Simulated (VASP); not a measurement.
# Mn5Ge3 with r2SCAN + rVV10: from relaxation to properties, part 3 of 11

How well does r2SCAN + rVV10 reproduce what experiment finds for Mn5Ge3? The cell is relaxed first, and properties follow on it. The start is a computed cell from the Materials Project.

VASP 6.6.1; r2SCAN with rVV10, spin-polarised from a ferromagnetic start; plane waves and PAW (Mn_pv, Ge_d).

Still holding for the runs below: The magnetic state follows from one typed start and may not be the lowest. The k-mesh is coarse for a metal.

So far, moment of the cell, from the last line of the log (μB): step 2 (full relaxation (r2SCAN + rVV10)) 30.4.

## 3. Second relaxation

A relaxation keeps the plane waves of the cell it began with, so it is repeated from the new cell, on a basis made for it.

The input, INCAR:

```
SYSTEM = Mn5Ge3
PREC = Accurate
ENCUT = 410
EDIFF = 1E-06
NELM = 100
ISMEAR = 1
SIGMA = 0.2
LREAL = .FALSE.
ALGO = Normal
METAGGA = R2SCAN
LUSE_VDW = .TRUE.
IVDW_NL = 2
BPARAM = 11.95
CPARAM = 0.0093
LASPH = .TRUE.
NBANDS = 164
ISPIN = 2
MAGMOM = 4 4 4 4 4 4 4 4 4 4 0 0 0 0 0 0
LMAXMIX = 4
LORBIT = 11
LWAVE = .FALSE.
LCHARG = .FALSE.
KPAR = 4
NCORE = 2
IBRION = 2
NSW = 60
ISIF = 3
EDIFFG = -0.01
```

The input, POSCAR:

```
Mn5Ge3
1.0
    7.1499861161      0.0000000000      0.0000000000
   -3.5749930580      6.1920696132      0.0000000000
    0.0000000000      0.0000000000      4.9646841943
Mn Ge
10 6
Direct
    0.2417158523      0.2417158523      0.7500000000
    0.0000000000      0.7582841377      0.7500000000
    0.7582841377      0.0000000000      0.7500000000
    0.2417158523      0.0000000000      0.2500000000
    0.3333333300      0.6666666700      0.0000000000
    0.7582841377      0.7582841377      0.2500000000
    0.6666666700      0.3333333300      0.0000000000
    0.0000000000      0.2417158523      0.2500000000
    0.3333333300      0.6666666700      0.5000000000
    0.6666666700      0.3333333300      0.5000000000
    0.6052136871      0.0000000000      0.2500000000
    0.6052136871      0.6052136871      0.7500000000
    0.0000000000      0.6052136871      0.2500000000
    0.0000000000      0.3947863129      0.7500000000
    0.3947863129      0.3947863129      0.2500000000
    0.3947863129      0.0000000000      0.7500000000
```

The input, KPOINTS:

```
Automatic mesh
0
Gamma
3 3 4
0 0 0
```

The projector-augmented-wave data sets are Mn_pv and Ge_d (PBE family, release 64).

Started as:

```bash
$ mpirun -np 8 vasp_std
```

The program printed:

```text
[banner, memory and clock lines left out]
running    8 mpi-ranks, on    1 nodes
 distrk:  each k-point on    2 cores,    4 groups
 distr:  one band on    2 cores,    1 groups

 POSCAR found type information on POSCAR MnGe
 POSCAR found :  2 types and      16 ions
 [... a notice as in an earlier step ...]

 [... a notice as in an earlier step ...]

 LDA part: xc-table for (None), standard interpolation
 POSCAR, INCAR and KPOINTS ok, starting setup
 FFT: planning ... GRIDC
 FFT: planning ... GRID_SOFT
 FFT: planning ... GRID
 WAVECAR not read
 entering main loop
       N       E                     dE             d eps       ncg     rms          rms(c)
Total rVV10 correction in eV:      5.5447490   219.4640394
Total rVV10 correction in eV:      5.5447490   219.4640394
Total rVV10 correction in eV:      5.5447490   219.4640394
Total rVV10 correction in eV:      5.5447490   219.4640394
DAV:   1     0.273770276374E+04    0.27377E+04   -0.76217E+04  7288   0.287E+03
DAV:   2     0.299443575157E+03   -0.24383E+04   -0.22652E+04  5904   0.749E+02
DAV:   3    -0.221768825361E+03   -0.52121E+03   -0.47190E+03  5916   0.238E+02
DAV:   4    -0.266025478503E+03   -0.44257E+02   -0.43143E+02  6344   0.758E+01
DAV:   5    -0.267267476279E+03   -0.12420E+01   -0.12398E+01  6340   0.150E+01    0.443E+01
Total rVV10 correction in eV:      5.3007087   219.4640403
Total rVV10 correction in eV:      5.3007087   219.4640403
Total rVV10 correction in eV:      5.3007087   219.4640403
Total rVV10 correction in eV:      5.3007087   219.4640403
DAV:   6    -0.232768909309E+03    0.34499E+02   -0.87881E+01  6336   0.476E+01    0.404E+01
Total rVV10 correction in eV:      5.3509627   219.4640385
Total rVV10 correction in eV:      5.3509627   219.4640385
Total rVV10 correction in eV:      5.3509627   219.4640385
Total rVV10 correction in eV:      5.3509627   219.4640385
DAV:   7    -0.234503092216E+03   -0.17342E+01   -0.30450E+01  6328   0.357E+01    0.333E+01
Total rVV10 correction in eV:      5.3630631   219.4640373
Total rVV10 correction in eV:      5.3630631   219.4640373
Total rVV10 correction in eV:      5.3630631   219.4640373
Total rVV10 correction in eV:      5.3630631   219.4640373
DAV:   8    -0.228371890554E+03    0.61312E+01   -0.11075E+01  6268   0.211E+01    0.117E+01
Total rVV10 correction in eV:      5.3481410   219.4640392
Total rVV10 correction in eV:      5.3481410   219.4640392
Total rVV10 correction in eV:      5.3481410   219.4640392
Total rVV10 correction in eV:      5.3481410   219.4640392
DAV:   9    -0.229129238778E+03   -0.75735E+00   -0.20578E+00  6200   0.530E+00    0.608E+00
Total rVV10 correction in eV:      5.3259650   219.4640389
Total rVV10 correction in eV:      5.3259650   219.4640389
Total rVV10 correction in eV:      5.3259650   219.4640389
Total rVV10 correction in eV:      5.3259650   219.4640389
DAV:  10    -0.229087729201E+03    0.41510E-01   -0.65310E-01  6396   0.336E+00    0.319E+00
Total rVV10 correction in eV:      5.3244443   219.4640388
Total rVV10 correction in eV:      5.3244443   219.4640388
Total rVV10 correction in eV:      5.3244443   219.4640388
Total rVV10 correction in eV:      5.3244443   219.4640388
DAV:  11    -0.229192654851E+03   -0.10493E+00   -0.10291E-01  6184   0.126E+00    0.158E+00
Total rVV10 correction in eV:      5.3235688   219.4640389
Total rVV10 correction in eV:      5.3235688   219.4640389
Total rVV10 correction in eV:      5.3235688   219.4640389
Total rVV10 correction in eV:      5.3235688   219.4640389
DAV:  12    -0.229210443244E+03   -0.17788E-01   -0.20984E-02  6388   0.798E-01    0.528E-01
Total rVV10 correction in eV:      5.3233570   219.4640389
Total rVV10 correction in eV:      5.3233570   219.4640389
Total rVV10 correction in eV:      5.3233570   219.4640389
Total rVV10 correction in eV:      5.3233570   219.4640389
DAV:  13    -0.229213627600E+03   -0.31844E-02   -0.86982E-03  6200   0.273E-01    0.280E-01
Total rVV10 correction in eV:      5.3231903   219.4640389
Total rVV10 correction in eV:      5.3231903   219.4640389
Total rVV10 correction in eV:      5.3231903   219.4640389
Total rVV10 correction in eV:      5.3231903   219.4640389
DAV:  14    -0.229213796761E+03   -0.16916E-03   -0.15051E-03  6404   0.146E-01    0.116E-01
Total rVV10 correction in eV:      5.3237086   219.4640389
Total rVV10 correction in eV:      5.3237086   219.4640389
Total rVV10 correction in eV:      5.3237086   219.4640389
Total rVV10 correction in eV:      5.3237086   219.4640389
DAV:  15    -0.229213832021E+03   -0.35260E-04   -0.32115E-04  6600   0.803E-02    0.570E-02
Total rVV10 correction in eV:      5.3239400   219.4640389
Total rVV10 correction in eV:      5.3239400   219.4640389
Total rVV10 correction in eV:      5.3239400   219.4640389
Total rVV10 correction in eV:      5.3239400   219.4640389
DAV:  16    -0.229213923540E+03   -0.91519E-04   -0.13773E-04  6164   0.390E-02    0.330E-02
Total rVV10 correction in eV:      5.3239504   219.4640389
Total rVV10 correction in eV:      5.3239504   219.4640389
Total rVV10 correction in eV:      5.3239504   219.4640389
Total rVV10 correction in eV:      5.3239504   219.4640389
DAV:  17    -0.229213936937E+03   -0.13396E-04   -0.79949E-06  5428   0.135E-02    0.149E-02
Total rVV10 correction in eV:      5.3239484   219.4640389
Total rVV10 correction in eV:      5.3239484   219.4640389
Total rVV10 correction in eV:      5.3239484   219.4640389
Total rVV10 correction in eV:      5.3239484   219.4640389
DAV:  18    -0.229213932380E+03    0.45562E-05   -0.31960E-06  5176   0.588E-03    0.733E-03
Total rVV10 correction in eV:      5.3239694   219.4640389
Total rVV10 correction in eV:      5.3239694   219.4640389
Total rVV10 correction in eV:      5.3239694   219.4640389
Total rVV10 correction in eV:      5.3239694   219.4640389
DAV:  19    -0.229213923202E+03    0.91781E-05   -0.60269E-07  3720   0.427E-03    0.184E-03
Total rVV10 correction in eV:      5.3239723   219.4640389
Total rVV10 correction in eV:      5.3239723   219.4640389
Total rVV10 correction in eV:      5.3239723   219.4640389
Total rVV10 correction in eV:      5.3239723   219.4640389
DAV:  20    -0.229213920781E+03    0.24217E-05   -0.24071E-07  3120   0.159E-03    0.918E-04
Total rVV10 correction in eV:      5.3239719   219.4640389
Total rVV10 correction in eV:      5.3239719   219.4640389
Total rVV10 correction in eV:      5.3239719   219.4640389
Total rVV10 correction in eV:      5.3239719   219.4640389
DAV:  21    -0.229213921408E+03   -0.62764E-06   -0.43866E-08  3108   0.791E-04
Total rVV10 correction in eV:      5.3239722   219.4640389
Total rVV10 correction in eV:      5.3239722   219.4640389
Total rVV10 correction in eV:      5.3239722   219.4640389
Total rVV10 correction in eV:      5.3239722   219.4640389
Total rVV10 correction in eV:      5.3239719   219.4640389
Total rVV10 correction in eV:      5.3239719   219.4640389
Total rVV10 correction in eV:      5.3239719   219.4640389
Total rVV10 correction in eV:      5.3239719   219.4640389
   1 F= -.22921392E+03 E0= -.22921069E+03  d E =-.229214E+03  mag=    30.4314
 curvature:   0.00 expect dE= 0.000E+00 dE for cont linesearch  0.000E+00
 trial: gam= 0.00000 g(F)=  0.113E-06 g(S)=  0.910E-04 ort = 0.000E+00 (trialstep = 0.100E+01)
 search vector abs. value=  0.911E-04
 reached required accuracy - stopping structural energy minimisation
```

It took 3.4 min on 8 MPI ranks of Intel Xeon 6975P-C (Granite Rapids), shared host; peak memory 4.1 GiB; 26 min of CPU time.

OUTCAR, selected parts (step 3):

```text
  LATTYP: Found a hexagonal cell.
 ALAT       =     7.1499861161
 C/A-ratio  =     0.6943627741

 Found      9 irreducible k-points:

   ENCUT  =  410.0 eV  30.13 Ry    5.49 a.u.  11.80 11.80  8.20*2*pi/ulx,y,z

   NELECT =     214.0000    total number of electrons

 E-fermi :   8.9977

 spin component 1
 k-point     1 :       0.0000    0.0000    0.0000
  band No.  band energies     occupation
    ...
    115       7.5952      1.00000
    116       7.6440      1.00000
    117       7.6441      1.00000
    118       8.0208      1.00000
    119       8.0709      1.00000
    120       9.1269      0.06028
    121       9.1270      0.06023
    122       9.3711     -0.01198
    123       9.3712     -0.01198
    124       9.4720     -0.00201
    ...

 k-point     2 :       0.3333    0.0000    0.0000
  band No.  band energies     occupation
    ...
    117       7.6405      1.00000
    118       7.6507      1.00000
    119       7.7616      1.00000
    120       8.4933      1.00105
    121       8.5570      1.00392
    122       9.1907     -0.02108
    123       9.2664     -0.03362
    124       9.4061     -0.00696
    125       9.5254     -0.00061
    126       9.9874     -0.00000
    ...

 k-point     3 :       0.3333    0.3333    0.0000
  band No.  band energies     occupation
    ...
    116       7.5815      1.00000
    117       7.6651      1.00000
    118       7.6652      1.00000
    119       7.6891      1.00000
    120       7.7985      1.00000
    121       9.2936     -0.02856
    122       9.2936     -0.02856
    123       9.3182     -0.02294
    124       9.4170     -0.00578
    125       9.4171     -0.00577
    ...

 k-point     4 :       0.0000    0.0000    0.2500
  band No.  band energies     occupation
    ...
    120       8.2528      1.00000
    121       8.2528      1.00000
    122       8.5970      1.00791
    123       8.5971      1.00792
    124       8.7220      1.03254
    125       9.8586     -0.00000
    126      11.0980     -0.00000
    127      11.0981     -0.00000
    128      11.2184     -0.00000
    129      11.2184     -0.00000
    ...

  Total       -0.1221709     -0.1221709     -0.0177369     -0.0000000      0.0000000      0.0000000
  in kB       -0.8905242     -0.8905242     -0.1292875     -0.0000000      0.0000000      0.0000000
  external PRESSURE =      -0.6367786 kB  Pullay stress =       0.0000000 kB

  energy-cutoff  :      410.00
  volume of cell :      219.80
      direct lattice vectors                 reciprocal lattice vectors
     7.149986116  0.000000000  0.000000000     0.139860411  0.080748446  0.000000000
    -3.574993058  6.192069613  0.000000000     0.000000000  0.161496892  0.000000000
     0.000000000  0.000000000  4.964684194     0.000000000  0.000000000  0.201422681

 POSITION                                       TOTAL-FORCE (eV/Angst)
 -----------------------------------------------------------------------------------
      0.86413      1.49672      3.72351         0.000184      0.000319      0.000000
     -2.71086      4.69535      3.72351         0.000184     -0.000319      0.000000
      5.42172      0.00000      3.72351        -0.000368      0.000000     -0.000000
      1.72826      0.00000      1.24117         0.000368      0.000000      0.000000
     -0.00000      4.12805      0.00000        -0.000000      0.000000     -0.000000
      2.71086      4.69535      1.24117        -0.000184     -0.000319      0.000000
      3.57499      2.06402      0.00000        -0.000000      0.000000     -0.000000
     -0.86413      1.49672      1.24117        -0.000184      0.000319      0.000000
     -0.00000      4.12805      2.48234        -0.000000     -0.000000     -0.000000
      3.57499      2.06402      2.48234        -0.000000     -0.000000     -0.000000
      4.32727      0.00000      1.24117         0.000504      0.000000     -0.000000
      2.16363      3.74753      3.72351         0.000252      0.000437     -0.000000
     -2.16363      3.74753      1.24117        -0.000252      0.000437      0.000000
     -1.41136      2.44454      3.72351         0.000252     -0.000437     -0.000000
      1.41136      2.44454      1.24117        -0.000252     -0.000437      0.000000
      2.82272      0.00000      3.72351        -0.000504     -0.000000      0.000000
 -----------------------------------------------------------------------------------
    total drift:                                0.000047      0.000081      0.000000

  FREE ENERGIE OF THE ION-ELECTRON SYSTEM (eV)
  ---------------------------------------------------
  free  energy   TOTEN  =      -229.2139214083 eV

  energy  without entropy=     -229.2042182579  energy(sigma->0) =     -229.21068702

 total charge
# of ion       s       p       d       tot
------------------------------------------
    1        0.280   6.248   5.043  11.571
    2        0.280   6.248   5.043  11.571
    3        0.280   6.248   5.043  11.571
    4        0.280   6.248   5.043  11.571
    5        0.329   6.317   5.186  11.833
    6        0.280   6.248   5.043  11.571
    7        0.329   6.317   5.186  11.833
    8        0.280   6.248   5.043  11.571
    9        0.329   6.317   5.186  11.833
   10        0.329   6.317   5.186  11.833
   11        1.087   1.394  10.088  12.570
   12        1.087   1.394  10.088  12.570
   13        1.087   1.394  10.088  12.570
   14        1.087   1.394  10.088  12.570
   15        1.087   1.394  10.088  12.570
   16        1.087   1.394  10.088  12.570
--------------------------------------------------
tot          9.519  71.125 111.532 192.176

[... 7 parts as in an earlier step ...]

[... 10 further parts left out ...]
```

CONTCAR:

```
Mn5Ge3
   1.00000000000000
     7.1499861161000000    0.0000000000000000    0.0000000000000000
    -3.5749930580000000    6.1920696132000002    0.0000000000000000
     0.0000000000000000    0.0000000000000000    4.9646841943000002
  Mn              Ge
    10     6
Direct
     0.2417158522999969    0.2417158522999969    0.7500000000000000
     0.0000000000000000    0.7582841377000022    0.7500000000000000
     0.7582841377000022    0.0000000000000000    0.7500000000000000
     0.2417158522999969    0.0000000000000000    0.2500000000000000
     0.3333333300000021    0.6666666699999979    0.0000000000000000
     0.7582841377000022    0.7582841377000022    0.2500000000000000
     0.6666666699999979    0.3333333300000021    0.0000000000000000
     0.0000000000000000    0.2417158522999969    0.2500000000000000
     0.3333333300000021    0.6666666699999979    0.5000000000000000
     0.6666666699999979    0.3333333300000021    0.5000000000000000
     0.6052136870999973    0.0000000000000000    0.2500000000000000
     0.6052136870999973    0.6052136870999973    0.7500000000000000
     0.0000000000000000    0.6052136870999973    0.2500000000000000
     0.0000000000000000    0.3947863129000027    0.7500000000000000
     0.3947863129000027    0.3947863129000027    0.2500000000000000
     0.3947863129000027    0.0000000000000000    0.7500000000000000
```

Little changed from the start: no atom moved by 0.005 Å and no cell edge by 0.1 %.

Numbers from this step:

```yaml
free_energy_toten: -229.2139 eV
energy_at_zero_smearing: -229.2107 eV
fermi_energy: 8.998 eV
pressure: -0.06368 GPa
scf_cycles_over_all_ionic_steps: 21
```

It ends with a largest force of 0.001 eV/Å and a pressure of -0.06 GPa. The volume moved by under 0.01 %: the run met its threshold at the first step.

[end of part 3 of 11]

[Lines on the potential files, build, host, timing and source positions are cut from VASP's logs without a mark.]

[Logs are printed without paths, hosts, clocks, repeated set-up lines and the standing remarks that a program may print on its own settings, such as how far it seeks lower states.]

[Hosts, paths, dates, database ids (printed as entryN), source tags and the programs' standing remarks are cut or masked in the printed files.]

[A measured line is paired with the nearest computed mode of its activity, which favours agreement.]

[In band tables of VASP the shares of atoms and orbitals are scaled to a sum of 1 inside the atoms' spheres.]
